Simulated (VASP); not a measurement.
# AlGaN2 (P3m1) in VASP: a series of runs

Aim: see how the results for AlGaN2 move with the level of theory and the settings. Levels: r2SCAN, PBEsol. Tasks: band structure.

Program: VASP 6.6.1. These are calculated values, not measurements. Logs are shortened: lines on timing, memory, paths and dates and some standing lists are left out, and cuts for length are marked.

### Step 1. The structure

It takes space group P3m1 (No. 156, trigonal). Conventional cell: a = 3.145 Å, b = 3.145 Å, c = 5.098 Å, α = 90.00°, β = 90.00°, γ = 120.00°. Ga (site symmetry 3m) has 4 N at 1.93 to 1.97 Å as nearest neighbours. Al (site symmetry 3m) is surrounded by 4 N at 1.89 to 1.90 Å. N (site symmetry 3m) is surrounded by 3 Al at 1.90 Å and 1 Ga at 1.97 Å. Around N (site symmetry 3m) lie 1 Al at 1.89 Å and 3 Ga at 1.93 Å.

The cell comes from a database or a generator and needn't be the stable form of this composition.

### Step 2. Band structure, r2SCAN

File INCAR:

```
  PREC = Accurate
  ENCUT = 520
  EDIFF = 1E-6
  ISMEAR = 0
  SIGMA = 0.02
  LREAL = False
  LASPH = True
  NELM = 80
  ALGO = Normal
  ISIF = 2
  LWAVE = False
  LCHARG = False
  METAGGA = R2SCAN
  LMIXTAU = True
```

File KPOINTS:

```
regular mesh
0
Gamma
  9 9 5
```

File POSCAR:

```
AlGaN2                                  
1.0
    3.1451339181     -0.0000000000     -0.0000000000
   -1.5725669591      2.7237658638     -0.0000000000
    0.0000000000      0.0000000000      5.0977156489
  Ga              Al              N             
     1     1     2
Direct
     0.6666666699999979    0.3333333300000021    0.5018782071143185
     0.3333333300000021    0.6666666699999979    0.9998048848871062
     0.6666666699999979    0.3333333300000021    0.8874042220289803
     0.3333333300000021    0.6666666699999979    0.3709126859696004
```

File KPOINTS_OPT:

```
path GMKGALHA,LM,KH
20
line-mode
reciprocal
 0.0000000000  0.0000000000  0.0000000000  G
 0.5000000000  0.0000000000  0.0000000000  M

 0.5000000000  0.0000000000  0.0000000000  M
 0.3333333333  0.3333333333  0.0000000000  K

 0.3333333333  0.3333333333  0.0000000000  K
 0.0000000000  0.0000000000  0.0000000000  G

 0.0000000000  0.0000000000  0.0000000000  G
 0.0000000000  0.0000000000  0.5000000000  A

 0.0000000000  0.0000000000  0.5000000000  A
 0.5000000000  0.0000000000  0.5000000000  L

 0.5000000000  0.0000000000  0.5000000000  L
 0.3333333333  0.3333333333  0.5000000000  H

 0.3333333333  0.3333333333  0.5000000000  H
 0.0000000000  0.0000000000  0.5000000000  A

 0.5000000000  0.0000000000  0.5000000000  L
 0.5000000000  0.0000000000  0.0000000000  M

 0.3333333333  0.3333333333  0.0000000000  K
 0.3333333333  0.3333333333  0.5000000000  H
```

Potentials or basis: VASP PAW PBE potentials, release 64 (Ga_d, Al, N).

Command:

```console
$ cat potpaw_PBE.64/Ga_d/POTCAR potpaw_PBE.64/Al/POTCAR potpaw_PBE.64/N/POTCAR > POTCAR
$ mpirun -np 1 vasp_std > vasp.out
```

OUTCAR:

```text
PREC = Accurate
   ENCUT = 520
   EDIFF = 1E-6
   ISMEAR = 0
   LREAL = False
   LASPH = True
   NELM = 80
   ISIF = 2
   METAGGA = R2SCAN

 ion  position               nearest neighbor table
   1  0.667  0.333  0.502-   4 1.93   4 1.93   4 1.93   3 1.97   2 3.12   2 3.12   2 3.12   2 3.14
                             2 3.14   2 3.14
   2  0.333  0.667  1.000-   4 1.89   3 1.90   3 1.90   3 1.90   1 3.12   1 3.12   1 3.12   1 3.14
                             1 3.14   1 3.14
   3  0.667  0.333  0.887-   2 1.90   2 1.90   2 1.90   1 1.97
   4  0.333  0.667  0.371-   2 1.89   1 1.93   1 1.93   1 1.93

  LATTYP: Found a hexagonal cell.
 ALAT       =     3.1451339181
 C/A-ratio  =     1.6208262610

  Lattice vectors:

 A1 = (   3.1451339181,   0.0000000000,   0.0000000000)
 A2 = (  -1.5725669591,   2.7237658638,   0.0000000000)
 A3 = (   0.0000000000,   0.0000000000,   5.0977156489)

Analysis of symmetry for initial positions (statically):
=====================================================================
 Subroutine PRICEL returns:
 Original cell was already a primitive cell.

 Routine SETGRP: Setting up the symmetry group for a
 hexagonal supercell.

 Subroutine GETGRP returns: Found  6 space group operations
 (whereof  6 operations were pure point group operations)
 out of a pool of 24 trial point group operations.

The static configuration has the point symmetry C_3v.

Analysis of symmetry for dynamics (positions and initial velocities):
=====================================================================
 Subroutine PRICEL returns:
 Original cell was already a primitive cell.

 Routine SETGRP: Setting up the symmetry group for a
 hexagonal supercell.

 Subroutine GETGRP returns: Found  6 space group operations
 (whereof  6 operations were pure point group operations)
 out of a pool of 24 trial point group operations.

The dynamic configuration has the point symmetry C_3v.

 Subroutine INISYM returns: Found  6 space group operations
 (whereof  6 operations are pure point group operations),
 and found     1 'primitive' translations

----------------------------------------------------------------------------------------

                                     Primitive cell

  volume of cell :      43.6701

  direct lattice vectors                    reciprocal lattice vectors
     3.145133918  0.000000000  0.000000000     0.317951485  0.183569376  0.000000000
    -1.572566959  2.723765864  0.000000000     0.000000000  0.367138752  0.000000000
     0.000000000  0.000000000  5.097715649     0.000000000  0.000000000  0.196166297

  length of vectors
     3.145133918  3.145133912  5.097715649     0.367138751  0.367138752  0.196166297

  position of ions in fractional coordinates (direct lattice)
     0.666666670  0.333333330  0.501878207
     0.333333330  0.666666670  0.999804885
     0.666666670  0.333333330  0.887404222
     0.333333330  0.666666670  0.370912686

  ion indices of the primitive-cell ions
   primitive index   ion index
                 1           1
                 2           2
                 3           3
                 4           4

----------------------------------------------------------------------------------------

 KPOINTS: regular mesh

Automatic generation of k-mesh.
 Grid dimensions read from file:
 generate k-points for:    9    9    5

 Generating k-lattice:

  Cartesian coordinates                     Fractional coordinates (reciprocal lattice)
     0.035327943  0.020396597  0.000000000     0.111111111  0.000000000  0.000000000
     0.000000000  0.040793195  0.000000000     0.000000000  0.111111111  0.000000000
     0.000000000  0.000000000  0.039233259     0.000000000  0.000000000  0.200000000

  Length of vectors
     0.040793195  0.040793195  0.039233259

  Shift w.r.t. Gamma in fractional coordinates (k-lattice)
     0.000000000  0.000000000  0.000000000

 Subroutine IBZKPT returns following result:
 ===========================================

 Found     50 irreducible k-points:

 Following reciprocal coordinates:
[... 52 lines left out ...]
     17      15.2016      0.00000

 k-point     4 :       0.3333    0.0000    0.0000
  band No.  band energies     occupation
      1     -10.0423      2.00000
      2      -9.2254      2.00000
      3      -7.8457      2.00000
      4      -7.8260      2.00000
      5      -7.6556      2.00000
      6      -7.5750      2.00000
[... 9 lines left out ...]
     16      13.3036      0.00000
     17      15.7085      0.00000

 k-point     5 :       0.4444   -0.0000    0.0000
  band No.  band energies     occupation
      1      -9.8210      2.00000
      2      -9.0748      2.00000
      3      -7.8436      2.00000
      4      -7.8242      2.00000
      5      -7.6279      2.00000
      6      -7.2878      2.00000
[... 9 lines left out ...]
     16      12.9769      0.00000
     17      16.0950      0.00000

 k-point     6 :       0.1111    0.1111    0.0000
  band No.  band energies     occupation
      1     -10.5537      2.00000
      2      -9.4188      2.00000
      3      -7.9264      2.00000
      4      -7.8839      2.00000
      5      -7.7252      2.00000
      6      -7.6775      2.00000
[... 9 lines left out ...]
     16      14.6203      0.00000
     17      15.2465      0.00000
[... 281 lines left out ...]
 k-point    21 :       0.0000    0.4444    0.2000
  band No.  band energies     occupation
      1      -9.8050      2.00000
      2      -9.0393      2.00000
      3      -7.8442      2.00000
      4      -7.8249      2.00000
      5      -7.6281      2.00000
      6      -7.3051      2.00000
[... 9 lines left out ...]
     16      13.6003      0.00000
     17      15.8220      0.00000

 k-point    22 :       0.1111    0.1111    0.2000
  band No.  band energies     occupation
      1     -10.4499      2.00000
      2      -9.4683      2.00000
      3      -7.9268      2.00000
      4      -7.8804      2.00000
      5      -7.7297      2.00000
      6      -7.6779      2.00000
[... 9 lines left out ...]
     16      14.2269      0.00000
     17      15.3323      0.00000

 k-point    23 :       0.2222    0.1111    0.2000
  band No.  band energies     occupation
      1     -10.0988      2.00000
      2      -9.2951      2.00000
      3      -7.8804      2.00000
      4      -7.8063      2.00000
      5      -7.7099      2.00000
      6      -7.6230      2.00000
[... 9 lines left out ...]
     16      14.0469      0.00000
     17      15.0223      0.00000

 k-point    24 :      -0.1111    0.3333    0.2000
  band No.  band energies     occupation
      1     -10.1043      2.00000
      2      -9.2870      2.00000
      3      -7.8781      2.00000
      4      -7.7874      2.00000
      5      -7.7217      2.00000
      6      -7.6244      2.00000
[... 9 lines left out ...]
     16      13.7732      0.00000
     17      15.2995      0.00000

 [... further k-points ...]

------------------------ aborting loop because EDIFF is reached ----------------------------------------

  FORCE on cell =-STRESS in cart. coord.  units (eV):
  Direction    XX          YY          ZZ          XY          YZ          ZX
  --------------------------------------------------------------------------------------
  -------------------------------------------------------------------------------------
  Total        0.0034619      0.0034619     -0.0027275     -0.0000000      0.0000000      0.0000000
  in kB        0.1270113      0.1270113     -0.1000667     -0.0000000      0.0000000      0.0000000
  external PRESSURE =       0.0513186 kB  Pullay stress =       0.0000000 kB

 VOLUME and BASIS-vectors are now :
 -----------------------------------------------------------------------------
  energy-cutoff  :      520.00
  volume of cell :       43.67
      direct lattice vectors                 reciprocal lattice vectors
     3.145133918  0.000000000  0.000000000     0.317951485  0.183569376  0.000000000
    -1.572566959  2.723765864  0.000000000     0.000000000  0.367138752  0.000000000
     0.000000000  0.000000000  5.097715649     0.000000000  0.000000000  0.196166297

 POSITION                                       TOTAL-FORCE (eV/Angst)
 -----------------------------------------------------------------------------------
      1.57257      0.90792      2.55843        -0.000000     -0.000000     -0.017450
     -0.00000      1.81584      5.09672        -0.000000     -0.000000      0.006077
      1.57257      0.90792      4.52373         0.000000     -0.000000      0.002842
     -0.00000      1.81584      1.89081         0.000000      0.000000      0.008530
 -----------------------------------------------------------------------------------
    total drift:                               -0.000022      0.000015     -0.024180

  FREE ENERGIE OF THE ION-ELECTRON SYSTEM (eV)
  ---------------------------------------------------
  free  energy   TOTEN  =       -41.1043834439 eV

  energy  without entropy=      -41.1043834439  energy(sigma->0) =      -41.10438344
```

Wall time 2.1 min (1 thread of Intel Xeon 6975P-C (Granite Rapids), shared host); peak memory 0.21 GiB.

What came out:

```
Free energy             : -41.1044 eV
Pressure                : 0.0 GPa
Largest force           : 0.017 eV/Å
Band gap on the k mesh  : 3.38 eV, direct
Band gap along the path : 3.38 eV, direct
```

Forces in eV/Å, atoms in the order of the input:
```
Ga   0.000  0.000 -0.017
Al   0.000  0.000  0.006
N    0.000  0.000  0.003
N    0.000  0.000  0.009
```

Levels at the corners of the path, in eV from the valence-band top:
```
point  band 10  band 11  band 12  band 13  band 14  band 15  band 16  band 17
    Γ    -1.18    -0.14     0.00     0.00     3.38     6.24    10.52    11.31
    M    -3.93    -2.54    -2.12    -0.91     5.84     6.40     7.43    10.69
    M    -3.93    -2.54    -2.12    -0.91     5.84     6.40     7.43    10.66
    K    -4.11    -2.94    -2.73    -2.69     5.52     8.96     9.02     9.52
    K    -4.11    -2.94    -2.73    -2.69     5.52     8.96     9.02     9.52
    Γ    -1.18    -0.14     0.00     0.00     3.38     6.24    10.52    11.31
    Γ    -1.18    -0.14     0.00     0.00     3.38     6.24    10.52    11.31
    A    -0.99    -0.99    -0.20    -0.20     5.46     6.31     9.74    10.50
    A    -0.99    -0.99    -0.20    -0.20     5.46     6.31     9.74    10.51
    L    -2.02    -1.92    -1.68    -1.47     5.11     5.63     8.47     9.81
    L    -2.02    -1.92    -1.68    -1.47     5.11     5.63     8.47     9.81
    H    -4.27    -4.03    -1.37    -1.13     7.19     7.58     7.94     8.28
    H    -4.27    -4.03    -1.37    -1.13     7.19     7.58     7.94     8.28
    A    -0.99    -0.99    -0.20    -0.20     5.46     6.31     9.74    10.51
    L    -2.02    -1.92    -1.68    -1.47     5.11     5.63     8.47     9.81
    M    -3.93    -2.54    -2.12    -0.91     5.84     6.40     7.43    10.93
    K    -4.11    -2.94    -2.73    -2.69     5.52     8.96     9.02     9.52
    H    -4.27    -4.03    -1.37    -1.13     7.19     7.58     7.94     8.28
```

Caveat: the PAW data sets were made with another functional, which shifts forces and pressure a little. r2SCAN opens gaps a little over a GGA but as a rule still falls short of measured ones.

(Continued in part 2 of 2.)
